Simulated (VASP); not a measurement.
Computed with RPBE GGA, VASP's PBE PAW potentials (set 64) (plane waves; VASP).

VASP ran on this input.

File POSCAR:
```
CoGa
1
    2.9084224567     0.0000000000     0.0000000000
    0.0000000000     2.9084224567     0.0000000000
    0.0000000000     0.0000000000     2.9084224567
Ga Co
1 1
Direct
  0.5000000000   0.5000000000   0.5000000000
  0.0000000000   0.0000000000   0.0000000000
```

### INCAR
```
ALGO = Normal
EDIFF = 1E-7
ENCUT = 520
GGA = RP
ICHARG = 11
ISMEAR = 0
LASPH = T
LCHARG = F
LMAXMIX = 4
LORBIT = 11
LREAL = F
LWAVE = F
NELM = 100
PREC = Accurate
SIGMA = 0.05
SYSTEM = CoGa
```

**KPOINTS**
```
k-points along high-symmetry lines
15
Line-mode
Reciprocal
  0.000000   0.000000   0.000000 ! GAMMA
  0.000000   0.500000   0.000000 ! X

  0.000000   0.500000   0.000000 ! X
  0.500000   0.500000   0.000000 ! M

  0.500000   0.500000   0.000000 ! M
  0.000000   0.000000   0.000000 ! GAMMA

  0.000000   0.000000   0.000000 ! GAMMA
  0.500000   0.500000   0.500000 ! R

  0.500000   0.500000   0.500000 ! R
  0.000000   0.500000   0.000000 ! X

  0.500000   0.500000   0.500000 ! R
  0.500000   0.500000   0.000000 ! M
```

POTCAR, in this order: Ga_d Co (PBE.64 set). Program: vasp_std. Read from the step before: CHGCAR.

What VASP printed:

### OSZICAR
```
       N       E                     dE             d eps       ncg     rms          rms(c)
DAV:   1     0.997470055128E+02    0.99747E+02   -0.11102E+04  2883   0.264E+03
DAV:   2    -0.355013619362E+01   -0.10330E+03   -0.10055E+03  2749   0.353E+02
DAV:   3    -0.838593125662E+01   -0.48358E+01   -0.47991E+01  3330   0.808E+01
DAV:   4    -0.845512656154E+01   -0.69195E-01   -0.69180E-01  3670   0.885E+00
DAV:   5    -0.845679190680E+01   -0.16653E-02   -0.16653E-02  3444   0.115E+00
DAV:   6    -0.845688361854E+01   -0.91712E-04   -0.91712E-04  3999   0.193E-01
DAV:   7    -0.845688442103E+01   -0.80249E-06   -0.80181E-06  3442   0.202E-02
DAV:   8    -0.845688443519E+01   -0.14162E-07   -0.15183E-07  2912   0.255E-03
   1 F= -.84568844E+01 E0= -.84552487E+01  d E =-.327138E-02
```

File OUTCAR:
```
 val. band max:        9.5527814456   @ k =   0.2500   0.5000   0.0000

 cond. band min:       9.5732206829   @ k =   0.2143   0.5000   0.0000



 k-point     1 :       0.0000    0.0000    0.0000
  band No.  band energies     occupation
      1      -5.6406      2.00000
      2      -5.6406      2.00000
      3      -5.3244      2.00000
      4      -5.3244      2.00000
      5      -5.3244      2.00000
      6      -2.3045      2.00000
      7       7.0709      2.00000
      8       7.0709      2.00000
      9       8.7916      2.00000
     10       8.7916      2.00000
     11       8.7916      2.00000
     12      14.6246      0.00000
     13      14.6246      0.00000
     14      14.6246      0.00000
     15      20.2823      0.00000

 k-point     2 :       0.0000    0.0357    0.0000
  band No.  band energies     occupation
      1      -5.6400      2.00000
      2      -5.6374      2.00000
      3      -5.3255      2.00000
      4      -5.3255      2.00000
      5      -5.3241      2.00000
      6      -2.2810      2.00000
      7       7.0672      2.00000
      8       7.0737      2.00000
      9       8.7759      2.00000
     10       8.7759      2.00000
     11       8.7918      2.00000
     12      14.4156      0.00000
     13      14.6662      0.00000
     14      14.6662      0.00000
     15      20.2876      0.00000

 k-point     3 :       0.0000    0.0714    0.0000
  band No.  band energies     occupation
      1      -5.6382      2.00000
      2      -5.6280      2.00000
      3      -5.3289      2.00000
      4      -5.3289      2.00000
      5      -5.3234      2.00000
      6      -2.2103      2.00000
      7       7.0538      2.00000
      8       7.0819      2.00000
      9       8.7303      2.00000
     10       8.7303      2.00000
     11       8.7922      2.00000
     12      13.8776      0.00000
     13      14.7894      0.00000
     14      14.7894      0.00000
     15      20.3018      0.00000

...
```

The density is held fixed in this step, so its total energy and stress have no physical meaning. CoGa comes out as a metal: the printed band maximum and minimum are only the sampled levels just below and above the Fermi level, and the small difference between them is no band gap.

The compound is CoGa in the CsCl type structure. It was relaxed first. The run is not spin-polarised, so no magnetic state was tried.
